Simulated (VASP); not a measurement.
Computed with PBEsol GGA, VASP's PBE PAW potentials (set 64) (plane waves; VASP).

VASP input:

**INCAR**
```
SYSTEM = Ni2H
PREC = Accurate; ENCUT = 300; LREAL = .False.
LASPH = .True.
EDIFF = 1E-6; NELM = 100; ALGO = Normal
LMAXMIX = 4
ISMEAR = 0; SIGMA = 0.272
GGA = PS
MAGMOM = 2*2.0 0.0
ISPIN = 2
ISIF = 2
LWAVE = .False.; LCHARG = .False.; LORBIT = 11
```

### KPOINTS
```
Automatic mesh
0
Gamma
14 14 8
0 0 0
```

POSCAR:
```
Ni2H
1
    2.6897920000     0.0000000000     0.0000000000
   -1.3448960000     2.3294290000     0.0000000000
    0.0000000000     0.0000000000     4.3784960000
Ni H
2 1
Direct
  0.6666670000   0.3333330000   0.8030000000
  0.3333330000   0.6666670000   0.2540000000
  0.0000000000   0.0000000000   0.0270000000
```

POTCAR, in this order: Ni H (PBE.64 set). Program: vasp_std.

The run wrote:

File OSZICAR:
```
       N       E                     dE             d eps       ncg     rms          rms(c)
DAV:   1     0.622181828819E+02    0.62218E+02   -0.66068E+03 10872   0.112E+03
DAV:   2    -0.156411957585E+02   -0.77859E+02   -0.73753E+02 10896   0.221E+02
DAV:   3    -0.171553120013E+02   -0.15141E+01   -0.14988E+01 13560   0.410E+01
DAV:   4    -0.171692502793E+02   -0.13938E-01   -0.13937E-01 14056   0.319E+00
DAV:   5    -0.171694289296E+02   -0.17865E-03   -0.17865E-03 13744   0.297E-01    0.159E+01
DAV:   6    -0.165722519892E+02    0.59718E+00   -0.19206E+01 11632   0.869E+01    0.125E+01
DAV:   7    -0.152589698888E+02    0.13133E+01   -0.52879E+00 11672   0.408E+01    0.263E+00
DAV:   8    -0.155004482664E+02   -0.24148E+00   -0.13018E+00 15896   0.265E+01    0.722E+00
DAV:   9    -0.152560762825E+02    0.24437E+00   -0.84410E-01 14168   0.221E+01    0.110E+00
DAV:  10    -0.152541040442E+02    0.19722E-02   -0.18637E-02 13856   0.195E+00    0.390E-01
DAV:  11    -0.152528905291E+02    0.12135E-02   -0.15228E-03 14256   0.622E-01    0.864E-02
DAV:  12    -0.152528973573E+02   -0.68282E-05   -0.10209E-04 13224   0.145E-01    0.567E-02
DAV:  13    -0.152529006608E+02   -0.33035E-05   -0.20631E-05 15152   0.731E-02    0.279E-02
DAV:  14    -0.152528998787E+02    0.78217E-06   -0.54335E-06 13144   0.368E-02
   1 F= -.15252900E+02 E0= -.15179876E+02  d E =-.146048E+00  mag=     0.5702
```

### OUTCAR
```
------------------------ aborting loop because EDIFF is reached ----------------------------------------
  FORCE on cell =-STRESS in cart. coord.  units (eV):
  Direction    XX          YY          ZZ          XY          YZ          ZX
  --------------------------------------------------------------------------------------
  Total       -3.6424270     -3.6424295     -3.3117994     -0.0000000      0.0000000      0.0000000
  in kB     -212.7199923   -212.7201378   -193.4111325     -0.0000000      0.0000000      0.0000000
  external PRESSURE =    -206.2837542 kB  Pullay stress =       0.0000000 kB
  volume of cell :       27.43
      direct lattice vectors                 reciprocal lattice vectors
     2.689792000  0.000000000  0.000000000     0.371775959  0.214644876  0.000000000
    -1.344896000  2.329429000  0.000000000     0.000000000  0.429289753  0.000000000
     0.000000000  0.000000000  4.378496000     0.000000000  0.000000000  0.228388926
 POSITION                                       TOTAL-FORCE (eV/Angst)
 -----------------------------------------------------------------------------------
      1.34490      0.77648      3.51593        -0.000000      0.000000     -1.007742
     -0.00000      1.55295      1.11214         0.000000     -0.000000      1.000010
      0.00000      0.00000      0.11822        -0.000000      0.000000      0.007732
 -----------------------------------------------------------------------------------
    total drift:                               -0.000000     -0.000001     -0.000445
  FREE ENERGIE OF THE ION-ELECTRON SYSTEM (eV)
  ---------------------------------------------------
  free  energy   TOTEN  =       -15.2528998787 eV

  energy  without entropy=      -15.1068516237  energy(sigma->0) =      -15.17987575

 total charge

# of ion       s       p       d       tot
------------------------------------------
    1        0.404   0.422   8.357   9.183
    2        0.403   0.420   8.355   9.179
    3        0.491   0.034   0.000   0.526
--------------------------------------------------
tot          1.299   0.876  16.712  18.887

 magnetization (x)

# of ion       s       p       d       tot
------------------------------------------
    1       -0.002  -0.006   0.299   0.291
    2       -0.002  -0.006   0.307   0.299
    3       -0.002  -0.001   0.000  -0.002
--------------------------------------------------
tot         -0.005  -0.013   0.606   0.588
```
(Selected blocks of OUTCAR.)

At this cut-off the stress carries a Pulay error, which pulls relaxed volumes low.

The structure comes from a measured Ni2H entry of the Crystallography Open Database, whose conditions weren't checked. The cell was scaled from that entry's and not relaxed at this level, so the stress isn't that of the measured cell. The wide Gaussian smearing (0.272 eV) can also change the small nickel moments.
